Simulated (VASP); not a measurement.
Consider the following.

```
CELL_PARAMETERS angstrom
      2.01500    -3.49008     0.00000
      2.01500     3.49008     0.00000
      0.00000     0.00000     5.22000
ATOMIC_POSITIONS crystal
  Te 0.33333 0.66667 0.25400
  Te 0.66667 0.33333 0.74600
  Pt 0.00000 0.00000 0.00000
```

Calculation: PBE GGA, VASP's PBE PAW potentials (set 64) (plane waves; VASP). Run with 300 eV cut-off, 10×10×7 Γ-centred mesh, Gaussian smearing of 0.20 eV, potentials Te Pt.

At this cut-off the stress carries a Pulay error, which pulls relaxed volumes low.

**Question.** Give the stress tensor in GPa (positive for a compressed cell).

**Answer.** 
```
5.84  0.00  0.00
0.00  5.84  0.00
0.00  0.00  4.82
```
The pressure is its mean diagonal, 5.50 GPa.

The structure is a typed PtTe2 crystal. The cell was not relaxed at this level.
